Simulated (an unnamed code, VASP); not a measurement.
# PtSe2 in two plane-wave programs, part 2 of 2

Aim: how closely do two programs agree when they are given the same cell, functional and k mesh? The cell is taken from a series of runs on this material, whose earlier steps may have relaxed, scaled, displaced or heated it; both programs get it as it stands.

VASP 6.6.1 and the unnamed code.

So far: Starting point; VASP: zone-centre phonons, PBE.

## 3. The unnamed code: zone-centre phonons, PBE

Level of this step: the unnamed code beside VASP: Kohn-Sham DFT, plane waves, PBE (unnamed code).

The unnamed code runs on its PAW soft_1 files.

The same cell, functional, mesh and smearing now go to the unnamed code, which takes its cutoff from its data sets.

input.yaml reads:

```yaml
crystal:
  lattice:
    - [3.7447218443, 0.0, 0.0]
    - [-1.8723609221, 3.1485672303, 0.0]
    - [0.0, 0.0, 30.46]
  atoms:
    - { symbol: Pt, position: [0.3279079153, 0.6558158307, 0.3282994091] }
    - { symbol: Se, position: [0.6693793757, 0.3387587514, 0.3755692645] }
    - { symbol: Se, position: [0.6693793757, 0.3387587514, 0.2810295537] }
  periodic: [true, true, false]
kpoints:
  mp_grid: { grid: [15, 15, 1] }
hamiltonian:
  xc: pbe
  pseudopotentials: { kind: paw, paw: { folder: soft_1 } }
scf:
  occupations: { method: methfessel_paxton, width: 0.2 }
output:
  eigenvalues: true
phonons:
  method: dfpt
```

Launch:

```sh
dft run input.yaml --threads 4 --pin off --max-ram 16384MiB --backend cpu --events-out ev --progress --plain --runs-dir out
```

Numbers of over 12 decimals in the logs are rounded to 6 here.

The program printed:

```text
Warning: crystal.symmetry: narrowed to the stabiliser of the run's FFT grids — unitary ops 4 → 2. A phonons.method: dfpt run fills in the rows of the dynamical matrix that it does not solve by its symmetry operations, which is exact only for operations that map its FFT grids onto themselves: filled in by any other, the frequencies could depend on the order in which like atoms are typed, or, by more than the grids' own error, on where the crystal sits among the grids' points. Excluded: 2 operations. The run can therefore solve more perturbations, solve them on more k-points, or both, and cost more. [rest of the remark cut]
Engine: dft, aarch64-unknown-linux-gnu
Pseudopotentials: kind: paw
Pseudopotential: Pt, paw, valence charge 18, recommended cutoff 420 eV (normal), soft_1/Pt.paw
Pseudopotential: Se, paw, valence charge 16, recommended cutoff 420 eV (normal), soft_1/Se.paw
Functional definition: PBE
  parameter kappa = 0.804
  parameter beta = 0.066725
  exchange = pbe_x(kappa = kappa, mu = beta*pi^2/3)
  correlation = pbe_c(beta = beta)
Crystal: 3 atoms, lattice volume = 359.139 Å³
Basis set: ecut = 420 eV, 7021 PW (Γ), exchange–correlation on 54×54×432 points (8 copies of the dense FFT grid, shifted against one another)
Bands: 30, of which v1, the nominal top of the filled ones, is band 25 counted from 1 (24 counted from 0)
Symmetry: 4 space group operations
k-points: 64 of 225 (irreducible under 2 space group operations, time reversal used)
Non-local potential: Pt, projectors of the file, l = 0: 3, l = 1: 2, l = 2: 2, l = 3: 1
Non-local potential: Se, projectors of the file, l = 0: 2, l = 1: 2, l = 2: 3, l = 3: 1
PAW form: soft (Blöchl's): semilocal exchange-correlation on the pseudo side does not see the compensation charge
PAW one-centre angular grid: Pt, 590 points (default); XC on 64 Gauss nodes
PAW one-centre angular grid: Se, 590 points (default); XC on 64 Gauss nodes
Initial density: superposition of atomic densities (neutral atoms: chi_scale 0, normalization atom)
Initial wavefunctions: pseudopotential atomic-orbital guess
Functional: x = pbe(κ = 0.804, μ = 0.219515), c = pbe(β = 0.066725)
SCF iter   1: F=—  HF=-23463.220719 eV  |F-HF|=—  |Δ(HF+E_count)|=         —  Δρ=2.76e-2  dr2=2.98e0  ethr=3.10e-3  ⟨swp⟩=11.6  Hψ=11003  notcnv=0
preconditioner: auto → LDOS  [metal: Δε(μ)=0.013 eV  Ē_g=8.768 eV  σ=0.200 eV  W_gap=0.05  n_scr=30 (ndim 8)  ℏωp=9.2 eV  f_vac=0.782  D(μ)=2.43/eV (n_scr^D=10)  β→1.0]
SCF iter   2: F=—  HF=-23462.768426 eV  |F-HF|=—  |Δ(HF+E_count)|=   4.52e-1  S|Δr|=    0.00e0  Δρ=8.01e-3  dr2=2.32e-1  ethr=3.10e-3  ⟨swp⟩=3.0  Hψ=5040  notcnv=0
SCF iter   3: F=—  HF=-23462.712093 eV  |F-HF|=—  |Δ(HF+E_count)|=   5.63e-2  S|Δr|=    0.00e0  Δρ=3.39e-3  dr2=5.37e-2  ethr=4.63e-4  ⟨swp⟩=3.0  Hψ=4488  notcnv=0
SCF iter   4: F=—  HF=-23462.696803 eV  |F-HF|=—  |Δ(HF+E_count)|=   1.53e-2  S|Δr|=    0.00e0  Δρ=1.22e-3  dr2=6.50e-3  ethr=1.07e-4  ⟨swp⟩=4.0  Hψ=5138  notcnv=0
SCF iter   5: F=—  HF=-23462.695588 eV  |F-HF|=—  |Δ(HF+E_count)|=   1.22e-3  S|Δr|=    0.00e0  Δρ=1.94e-4  dr2=1.61e-4  ethr=1.30e-5  ⟨swp⟩=2.6  Hψ=3210  notcnv=0
SCF iter   6: F=—  HF=-23462.695622 eV  |F-HF|=—  |Δ(HF+E_count)|=   3.42e-5  S|Δr|=    0.00e0  Δρ=4.40e-5  dr2=1.07e-5  ethr=3.22e-7  ⟨swp⟩=3.1  Hψ=3931  notcnv=0
SCF iter   7: F=—  HF=-23462.695625 eV  |F-HF|=—  |Δ(HF+E_count)|=   2.88e-6  S|Δr|=    0.00e0  Δρ=6.30e-6  dr2=1.48e-7  ethr=2.13e-8  ⟨swp⟩=3.0  Hψ=3373  notcnv=0
SCF iter   8: F=—  HF=-23462.695723 eV  |F-HF|=—  |Δ(HF+E_count)|=   9.79e-5  S|Δr|=    0.00e0  Δρ=1.58e-6  dr2=1.22e-8  ethr=2.95e-10  ⟨swp⟩=4.0  Hψ=4749  notcnv=0
SCF iter   9: F=—  HF=-23462.695723 eV  |F-HF|=—  |Δ(HF+E_count)|=   3.18e-8  S|Δr|=    0.00e0  Δρ=4.25e-7  dr2=9.94e-10  ethr=2.45e-11  ⟨swp⟩=3.0  Hψ=3907  notcnv=0
SCF iter  10: F=—  HF=-23462.695723 eV  |F-HF|=—  |Δ(HF+E_count)|=   1.35e-8  S|Δr|=    0.00e0  Δρ=1.45e-7  dr2=1.18e-10  ethr=1.99e-12  ⟨swp⟩=3.2  Hψ=3577  notcnv=0
SCF iter  11: F=—  HF=-23462.695723 eV  |F-HF|=—  |Δ(HF+E_count)|=  4.33e-10  S|Δr|=    0.00e0  Δρ=5.38e-8  dr2=1.33e-11  ethr=1.00e-12  ⟨swp⟩=2.5  Hψ=2912  notcnv=0
SCF iter  12: F=-23462.695723 eV  HF=-23462.695723 eV  |F-HF|=1.53e-10  |Δ(HF+E_count)|=  4.58e-10  S|Δr|=    0.00e0  Δρ=8.97e-9  dr2=3.62e-13  ethr=1.00e-12  ⟨swp⟩=14.7  Hψ=13470  notcnv=0
SCF 1 converged in 12 iterations: F = -23462.695723 eV  dr2 = 3.62e-13
  greatest PAW one-centre occupation: 1.000 electrons in one spin orbital (limit 2), on the Pt atom at site 0 (counted from 0), in its partial waves of l = 0
DFPT response loops at Γ: preconditioner auto → none (partly filled bands, converged f_vac=0.784); β = 0.50; Broyden in place of MSR1
SCF converged after 12 iterations
Stability not checked: this state was not tested for a lower state beside it, because cold or Methfessel-Paxton smearing, or corrected tetrahedra, fill the levels in a way that the test cannot read (fill_not_monotonic; see scf.lower_state_search)
Free energy (F): -23462.695723 eV
Harris-Foulkes:  -23462.695723 eV  (|F-HF|=1.53e-10)
Internal energy: -23462.693632 eV  (E = F + TS)
E sigma→0 (E₀):  -23462.695200 eV
Entropy (-TS):   -0.002091 eV (-0.697 meV/atom)
Fermi energy:    -4.675302 eV
Step filling:    the computed levels leave a gap of 0.0171 eV = 0.1 smearing widths at the electron count; against every level under it full and every level over it empty, smearing changes F+E_penalty+E_count by -1.869 meV and its σ→0 estimate by -1.346 meV
--- Per-component energies (eV) ---
  E_band       = -1841.981651
  E_kinetic    = 814.683454
  E_local      = -125881.071445  (includes V_loc(G=0)·N_el)
  E_nonlocal   = -502.812481
  E_hartree    = 62436.297598
  E_xc         = -400.283650
  E_vxc        = -449.108889  (∫ρ·V_xc dr)
  E_paw        = -13745.270632  (= ΣΔE_a)
  E_vpaw       = -696.267763  (= ΣTr[D̂ρ^β])
  E_aug_tail   = 0.000374  (compensation charges beyond the density's cutoff)
  E_ewald      = 53815.763150
  E_smearing   = -0.002091  (= −TS)
  E_closure    = -0.000000  (closes the sum)
  Σ components = -23462.695723   (vs F -23462.695723, Δ=0.00e0)
--- Band table (eV; the first three rows and the last of 64) ---
  k-point 0: bands = [... 21 lower, -7.0931, -5.9627, -4.2470, -4.1064, -4.0871, -3.8259, -2.2633, -0.4317, ... 1 higher]
  k-point 1: bands = [... 21 lower, -7.1403, -5.9088, -4.4288, -4.2057, -4.0723, -4.0459, -1.9485, -0.3665, ... 1 higher]
  k-point 2: bands = [... 21 lower, -7.2814, -5.8248, -4.7804, -4.5309, -4.4755, -3.9350, -1.3315 (-1.3315°), -0.1778, ... 1 higher]
  k-point 63: bands = [... 21 lower, -8.0816, -7.0791, -7.0365, -5.5728, -4.3610, -3.4587, -0.3208, 1.3860, ... 1 higher]
  ° read free of the cell's end (the report's vacuum.weakly_bound_levels)
--- Phonons (Γ-DFPT): 9 representative perturbations + reference, on 64 of 225 k-points (Σ response iterations 47) ---
  ASR residual: 3.522e-5 → 0.000e0 eV/Å²; symmetrization residual: 2.443e-5 eV/Å²
  The last average, over the group as it would stand without the narrowing to the FFT grids, took up to 7.645e-6 eV/Å² of the zone centre's force constants
  ASR residual per site (eV/Å²): 3.52e-5 1.96e-5 8.07e-6
  Γ frequencies (cm⁻¹): 0.00 0.00 0.00 94.08 99.97 102.21 105.13 125.78 190.14
  non-analytic LO–TO correction: not included (Born effective charges unavailable; polar crystals: no LO–TO splitting at Γ)
```

Run time: 4.7 min. Hardware: 4 threads of Arm Neoverse V1, shared host; peak memory 2.4 GiB.

In the SCF lines HF is the Harris–Foulkes energy and dr2 the Hartree energy of the density residual, in eV; the loop may stop once dr2 is under the threshold and the program's other checks hold. Hψ counts applications of the Hamiltonian.

## 4. Differences

Known differences besides the potentials themselves: the unnamed code cuts the interaction across the vacuum, VASP repeats the sheet without a dipole correction; the data sets hold 50 valence electrons in the unnamed code (on its PAW soft_1 files) and 22 in VASP; the cutoff is 420 eV in the unnamed code and 500 eV in VASP. Total energies have different zeros and are not compared.

Compared:

| quantity | unnamed code | VASP | difference |
| --- | --- | --- | --- |
| optical mode 1 (cm⁻¹) | 94.1 | 94.8 | -0.72 % |
| optical mode 2 (cm⁻¹) | 100.0 | 101.7 | -1.74 % |
| optical mode 3 (cm⁻¹) | 102.2 | 103.4 | -1.14 % |
| optical mode 4 (cm⁻¹) | 105.1 | 106.1 | -0.93 % |
| optical mode 5 (cm⁻¹) | 125.8 | 126.6 | -0.63 % |
| optical mode 6 (cm⁻¹) | 190.1 | 190.8 | -0.36 % |

Modes are paired by rising frequency, not by their patterns, so a pair may set unlike modes beside each other; they are those without the splitting of longitudinal modes. Where the cell holds vacuum, a pressure given here is an average over it and none of the material.

## 5. Outcome

- r.m.s. difference of the optical zone-centre modes, each program's sorted by frequency (zone-centre phonons, PBE): 1.1 cm⁻¹
- difference in optical mode 2 (zone-centre phonons, PBE): -1.7 %

In words: The r.m.s. difference of the optical zone-centre modes, each program's sorted by frequency is 1.1 cm⁻¹ (zone-centre phonons, PBE). The data sets hold unlike numbers of valence electrons (50 in the unnamed code and 22 in VASP), so part of the differences may come from the potentials. Among the rows given in per cent, the largest difference of the zone-centre phonons, PBE pair is in optical mode 2, -1.7 %. Such differences can come from data sets, numerical settings and the points named under the comparisons, not from the functional's error against experiment.

[Lines on the potential files, build, host, timing and source positions are cut from VASP's logs without a mark.]

[Logs are printed without paths, hosts, clocks, repeated set-up lines and the standing remarks that a program may print on its own settings, such as how far it seeks lower states.]

[Hosts, paths, dates, database ids (printed as entryN), source tags and the programs' standing remarks are cut or masked in the printed files.]

[VASP runs that did not converge can be left out without a line of their own.]
